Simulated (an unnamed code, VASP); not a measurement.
# TlRu: VASP beside the unnamed code, part 2 of 2

One calculation is typed for both programs; each brings its own data sets and cutoff. How far apart do they land? The cell is generated by rule, not measured, and may not be a known phase. The cell comes out of the VASP series on this material, whose earlier steps may have relaxed, scaled or displaced it; both programs get it as it stands.

VASP 6.6.1 and the unnamed code.

So far. Step 2 (VASP: single point, r2SCAN): The run ends at a pressure of -0.61 GPa. Step 3 (unnamed code: single point, r2SCAN): The run ends at a pressure of -0.62 GPa.

## Step 6: VASP: band structure, r2SCAN, spin-orbit coupling

Level of this step: r2SCAN, spin-orbit coupling; plane waves and PAW (Tl_d, Ru_pv); invented cell (VASP).

The same cell, functional, mesh and smearing now go to VASP, with its own data sets and cutoff.

Input file INCAR:

```
SYSTEM = TlRu
PREC = Accurate
ENCUT = 400
EDIFF = 1E-06
NELM = 100
ISMEAR = -1
SIGMA = 0.05
LREAL = .FALSE.
ALGO = Normal
METAGGA = R2SCAN
LASPH = .TRUE.
LNONCOLLINEAR = .TRUE.
MAGMOM = 0 0 0 0 0 0
NBANDS = 38
GGA_COMPAT = .FALSE.
LSORBIT = .TRUE.
LMAXMIX = 4
LORBIT = 11
LWAVE = .FALSE.
LCHARG = .FALSE.
```

Input file POSCAR:

```
TlRu
1.0
    2.9124800895      0.0000000009      0.0000000000
   -1.4562400481      2.5222817457      0.0000000000
    0.0000000000      0.0000000000      5.4522275111
Tl Ru
1 1
Direct
    0.0000000000      0.0000000000      0.0000000000
    0.0000000000      0.0000000000      0.5000000000
```

Input file KPOINTS:

```
Automatic mesh
0
Gamma
7 7 4
0 0 0
```

Input file KPOINTS_OPT:

```
Line mode
16
Line-mode
Reciprocal
  0.00000000   0.00000000   0.00000000 GAMMA
  0.50000000   0.00000000   0.00000000 M

  0.50000000   0.00000000   0.00000000 M
  0.33333333   0.33333333   0.00000000 K

  0.33333333   0.33333333   0.00000000 K
  0.00000000   0.00000000   0.00000000 GAMMA

  0.00000000   0.00000000   0.00000000 GAMMA
  0.00000000   0.00000000   0.50000000 A

  0.00000000   0.00000000   0.50000000 A
  0.50000000   0.00000000   0.50000000 L

  0.50000000   0.00000000   0.50000000 L
  0.33333333   0.33333333   0.50000000 H

  0.33333333   0.33333333   0.50000000 H
  0.00000000   0.00000000   0.50000000 A

  0.50000000   0.00000000   0.50000000 L
  0.50000000   0.00000000   0.00000000 M

  0.33333333   0.33333333   0.00000000 K
  0.33333333   0.33333333   0.50000000 H
```

PAW data sets: Tl_d and Ru_pv (PBE family, release 64).

Run with:

```console
mpirun -np 1 vasp_ncl
```

Numbers of over 12 decimals in the logs are rounded to 6 here.

The log of the run:

```text
[banner, memory and clock lines left out]
running    1 mpi-ranks, on    1 nodes
[...]
[... a notice as in an earlier step ...]

 LDA part: xc-table for (None), standard interpolation
 POSCAR, INCAR and KPOINTS ok, starting setup
[...]
entering main loop
       N       E                     dE             d eps       ncg     rms          rms(c)
DAV:   1     0.136790062924E+03    0.13679E+03   -0.13820E+04  1936   0.121E+03
DAV:   2    -0.795904111179E+02   -0.21638E+03   -0.21009E+03  2000   0.378E+02
DAV:   3    -0.855635817356E+02   -0.59732E+01   -0.58723E+01  2096   0.643E+01
DAV:   4    -0.856290539934E+02   -0.65472E-01   -0.65370E-01  2362   0.610E+00
[...]
DAV:  13    -0.767065137546E+02   -0.31774E-05   -0.11038E-05  2000   0.222E-02    0.109E-02
DAV:  14    -0.767065170330E+02   -0.32785E-05   -0.27604E-06  1652   0.133E-02    0.277E-03
DAV:  15    -0.767065165902E+02    0.44278E-06   -0.89218E-07  1428   0.642E-03
   1 F= -.76706517E+02 E0= -.76690280E+02  d E =-.324735E-01  mag=     0.0000    -0.0000    -0.0000
 Start KPOINTS_OPT (optional k-point list driver)
k-point batch [1-24\144]
       N       E                     dE             ncg
DAV:   1     0.116150399786E+04   -0.13752E+05     1912
DAV:   2    -0.414856494625E+04   -0.53101E+04     1972
DAV:   3    -0.428858079165E+04   -0.14002E+03     2082
DAV:   4    -0.429020828533E+04   -0.16275E+01     2370
DAV:   5    -0.429023772593E+04   -0.29441E-01     2054
DAV:   6    -0.429023916104E+04   -0.14351E-02     2276
DAV:   7    -0.429023917570E+04   -0.14661E-04     1896
DAV:   8    -0.429023917597E+04   -0.26539E-06     1248
[...]
k-point batch [121-144\144]
       N       E                     dE             ncg
DAV:   1     0.116770659024E+04   -0.24027E+05     1920
DAV:   2    -0.396838287927E+04   -0.51361E+04     1946
DAV:   3    -0.411741485366E+04   -0.14903E+03     2054
DAV:   4    -0.411931131985E+04   -0.18965E+01     2180
DAV:   5    -0.411935831583E+04   -0.46996E-01     2206
DAV:   6    -0.411936124188E+04   -0.29261E-02     2474
DAV:   7    -0.411936127240E+04   -0.30522E-04     2050
DAV:   8    -0.411936127294E+04   -0.53265E-06     1276
```

OUTCAR, selected parts (step 6):

```text
  Total       -0.0304192     -0.0304192     -0.1790820      0.0000000     -0.0000000      0.0000000
  in kB       -1.2168256     -1.2168256     -7.1636127      0.0000000     -0.0000000      0.0000000
  external PRESSURE =      -3.1990880 kB  Pullay stress =       0.0000000 kB

 POSITION                                       TOTAL-FORCE (eV/Angst)
 -----------------------------------------------------------------------------------
      0.00000      0.00000      0.00000        -0.000000      0.000000      0.000000
      0.00000      0.00000      2.72611         0.000000      0.000000      0.000000
 -----------------------------------------------------------------------------------
    total drift:                               -0.000000      0.000000      0.000000

  FREE ENERGIE OF THE ION-ELECTRON SYSTEM (eV)
  ---------------------------------------------------
  free  energy   TOTEN  =       -76.7065165902 eV

  energy  without entropy=      -76.6740430716  energy(sigma->0) =      -76.69027983

 magnetization (x)
# of ion       s       p       d       tot
------------------------------------------
    1        0.000  -0.000  -0.000   0.000
    2        0.000  -0.000   0.000   0.000
--------------------------------------------------
tot          0.000  -0.000   0.000   0.000

 magnetization (y)
# of ion       s       p       d       tot
------------------------------------------
    1       -0.000   0.000  -0.000  -0.000
    2        0.000   0.000  -0.000  -0.000
--------------------------------------------------
tot         -0.000   0.000  -0.000  -0.000

 magnetization (z)
# of ion       s       p       d       tot
------------------------------------------
    1        0.000   0.000   0.000   0.000
    2        0.000  -0.000   0.000  -0.000
--------------------------------------------------
tot          0.000  -0.000   0.000   0.000

[... 1 part as in an earlier step ...]

[... 2 further parts left out ...]
[key lines of the parts left out:]
E-fermi :   8.7158
```

The run ends at a pressure of -0.32 GPa.

## Step 7: Differences

What differs besides the data sets and the points named for the pairs above, as far as they apply: spin-orbit coupling enters by fully relativistic files in the unnamed code and inside the spheres in VASP; the data sets hold 29 valence electrons in the unnamed code (fully relativistic PAW (standard-fr) files) and 27 in VASP. Total energies have different zeros and are not compared.

Compared:

```
      quantity  unnamed  VASP  difference
pressure (GPa)   -0.66  -0.32       -0.34
```

Levels from 3 eV below to 2 eV above the Fermi level differ by 17 meV r.m.s. and 81 meV at most; each VASP level is matched to the nearest of the unnamed code, which flatters the figure a little.

## Step 8: What came out

```
difference in pressure (single point, r2SCAN)                                                  : -0.0092 GPa
r.m.s. difference of levels near the Fermi level (band structure, r2SCAN, spin-orbit coupling) : 17 meV
```

The r.m.s. difference of levels near the Fermi level is 17 meV (band structure, r2SCAN, spin-orbit coupling), within the 80 meV picked in this series as the mark of a large difference. How closely two codes agree says nothing of how well the functional describes the real material.

[Lines on the potential files, build, host, timing and source positions are cut from VASP's logs without a mark.]

[Logs are printed without paths, hosts, clocks, repeated set-up lines and the standing remarks that a program may print on its own settings, such as how far it seeks lower states.]

[Hosts, paths, dates, database ids (printed as entryN), source tags and the programs' standing remarks are cut or masked in the printed files.]
